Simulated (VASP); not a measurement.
The system is Ti2Ga3.

```
CELL_PARAMETERS angstrom
0.00000 4.56355 4.56355
4.56355 0.00000 4.56355
4.56355 4.56355 0.00000
ATOMIC_POSITIONS crystal
Ti 0.12500 0.12500 0.12500
Ti 0.12500 0.12500 0.62500
Ti 0.12500 0.62500 0.12500
Ti 0.62500 0.12500 0.12500
Ga 0.50000 0.50000 0.50000
Ga 0.75000 0.75000 0.75000
Ga 0.62500 0.62500 0.62500
Ga 0.62500 0.62500 0.12500
Ga 0.62500 0.12500 0.62500
Ga 0.12500 0.62500 0.62500
```

The cell was built by a generator and needn't be a form met in nature.

| Quantity | Value |
| --- | --- |
| Program | VASP 6.6.1 |
| Task | relaxation of cell and atoms |
| Functional | PBE |
| Potentials or basis | VASP PAW PBE potentials, release 64 (Ti_sv, Ga_d) |
| Cutoff | 520 eV |
| k mesh | 3 × 3 × 3 |
| Occupations | gaussian, width 0.15 eV |
| Spin | no spin polarisation |

At the start: pressure 26.1 GPa; volume 19.01 Å³/atom.

Task: How do energy, volume and symmetry change on relaxing?

Result: Over 5 steps the energy falls by 401.3 meV/atom and the volume is 25.42 Å³/atom (+33.7 %); space group Fd-3m (No. 227, to 0.05 Å).

The path:
| step | energy change (eV) | largest force (eV/Å) | pressure (GPa) | volume (Å³) |
| --- | --- | --- | --- | --- |
| 1 | 0.0000 | 0.0000 | 26.14 | 190.08 |
| 2 | -1.8535 | 0.0000 | -3.70 | 288.80 |
| 3 | -3.7034 | 0.0000 | 4.07 | 236.30 |
| 4 | -3.9257 | 0.0000 | -1.22 | 260.27 |
| 5 | -4.0129 | 0.0000 | 0.35 | 254.18 |

Final structure:
```
Ti Ga
1.0
     0.00000    5.02769    5.02769
     5.02769    0.00000    5.02769
     5.02769    5.02769    0.00000
Ti Ga
4 6
Direct
  0.12500 0.12500 0.12500
  0.12500 0.12500 0.62500
  0.12500 0.62500 0.12500
  0.62500 0.12500 0.12500
  0.50000 0.50000 0.50000
  0.75000 0.75000 0.75000
  0.62500 0.62500 0.62500
  0.62500 0.62500 0.12500
  0.62500 0.12500 0.62500
  0.12500 0.62500 0.62500
```

Caveat: the k mesh is coarse (spacing up to 0.40 Å⁻¹), so the values aren't converged; the volume moved by over 15 % at a fixed basis, so the end points are rough.

Time and hardware: the PBE cell relaxation behind this (10 atoms in its input) needed 4.6 min (wall time) on 2 MPI ranks of Intel Xeon Platinum 8488C (Sapphire Rapids). Launch command: `mpirun -np 2 vasp_std > vasp.out`. The host was shared with other jobs, which can slow a run.
